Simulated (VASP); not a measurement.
Data:

```
CELL_PARAMETERS angstrom
      3.16682     0.00000     0.00000
      0.00000     4.47856     0.00000
      0.00000     0.00000    30.89650
ATOMIC_POSITIONS crystal
  Ta 0.00000 0.00000 0.26938
  Ta 0.50000 0.50000 0.32063
  Ta 0.00000 0.00000 0.37188
  Ta 0.50000 0.50000 0.42313
  Ta 0.00000 0.00000 0.47438
  Ta 0.50000 0.50000 0.52562
  Ta 0.00000 0.00000 0.57687
  Ta 0.50000 0.50000 0.62812
  Ta 0.00000 0.00000 0.67937
  Ta 0.50000 0.50000 0.73062
  C  0.50000 0.00000 0.32063
  C  0.00000 0.50000 0.26938
  C  0.50000 0.00000 0.42313
  C  0.00000 0.50000 0.37188
  C  0.50000 0.00000 0.52562
  C  0.00000 0.50000 0.47438
  C  0.50000 0.00000 0.62812
  C  0.00000 0.50000 0.57687
  C  0.50000 0.00000 0.73062
  C  0.00000 0.50000 0.67937
```

All values below come from PBE GGA, VASP's PBE PAW potentials (set 64) (plane waves; VASP). Run with PREC = Normal, LREAL = Auto, EDIFF = 1E-5, 450 eV cut-off, 9×6×1 Γ-centred mesh, first-order Methfessel-Paxton smearing of 0.10 eV, potentials Ta_pv C.

Q: The ions are relaxed. Predict the relaxed structure.

A: 
```
CELL_PARAMETERS angstrom
      3.16682     0.00000     0.00000
      0.00000     4.47856     0.00000
      0.00000     0.00000    30.89650
ATOMIC_POSITIONS crystal
  Ta 0.00000 0.00000 0.27521
  Ta 0.50000 0.50000 0.31698
  Ta 0.00000 0.00000 0.37111
  Ta 0.50000 0.50000 0.42385
  Ta 0.00000 0.00000 0.47530
  Ta 0.50000 0.50000 0.52470
  Ta 0.00000 0.00000 0.57615
  Ta 0.50000 0.50000 0.62889
  Ta 0.00000 0.00000 0.68302
  Ta 0.50000 0.50000 0.72479
  C  0.50000 0.00000 0.32000
  C  0.00000 0.50000 0.26849
  C  0.50000 0.00000 0.42274
  C  0.00000 0.50000 0.37192
  C  0.50000 0.00000 0.52585
  C  0.00000 0.50000 0.47415
  C  0.50000 0.00000 0.62808
  C  0.00000 0.50000 0.57726
  C  0.50000 0.00000 0.73151
  C  0.00000 0.50000 0.68000
```

Q: How much energy does the relaxation gain?

A: The energy (σ→0) changes by -42.8 meV/atom, in 10 ionic steps.

The cell is a thin slab with vacuum, built from TaC (rock salt): (110) face.
